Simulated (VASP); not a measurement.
Given:

```yaml
crystal:
  lattice:
    - [4.48175, 0.00000, 0.00000]
    - [0.00000, 4.48175, 0.00000]
    - [0.00000, 0.00000, 3.16434]
  atoms:
    - { symbol: Ir, position: [0.00000, 0.00000, 0.00000] }
    - { symbol: Ir, position: [0.50000, 0.50000, 0.50000] }
    - { symbol: O, position: [0.30857, 0.30857, 0.00000] }
    - { symbol: O, position: [0.80857, 0.19143, 0.50000] }
    - { symbol: O, position: [0.19143, 0.80857, 0.50000] }
    - { symbol: O, position: [0.69143, 0.69143, 0.00000] }
```

All values below come from SCAN meta-GGA, VASP's PBE PAW potentials (set 64) (plane waves; VASP 6.6.1). Settings: 520 eV cut-off, 8×8×11 Γ-centred mesh, tetrahedra with Blöchl corrections, potentials Ir O.

Task: Give the energies of bands 11 to 24 at the high-symmetry points, in eV from the Fermi level.

Result: 
```tsv
band	Γ	X	M	Z	R	A
11	-5.02	-6.42	-5.37	-5.80	-5.67	-5.77
12	-5.02	-6.42	-5.37	-5.80	-5.67	-5.77
13	-3.67	-5.41	-4.45	-5.75	-5.24	-4.53
14	-3.00	-5.40	-4.45	-5.75	-5.24	-4.53
15	-3.00	-3.26	-3.66	-4.13	-3.49	-3.34
16	-2.76	-3.26	-3.66	-4.13	-3.49	-3.34
17	-2.54	-1.78	-2.64	-2.14	-2.86	-2.06
18	-2.54	-1.78	-2.64	-2.14	-2.86	-2.06
19	-2.46	-1.36	-2.49	-0.70	-2.04	-1.24
20	-2.41	-1.36	-2.49	-0.70	-2.04	-1.24
21	-2.35	-0.30	0.22	0.26	0.57	-0.53
22	1.16	-0.30	0.22	0.26	0.57	-0.53
23	1.31	4.13	2.92	2.75	1.56	2.70
24	4.65	4.13	2.92	2.75	1.56	2.70
```

It has no gap at this level: it comes out as a metal or semimetal.

The compound is IrO2 in the rutile structure. It was relaxed first.
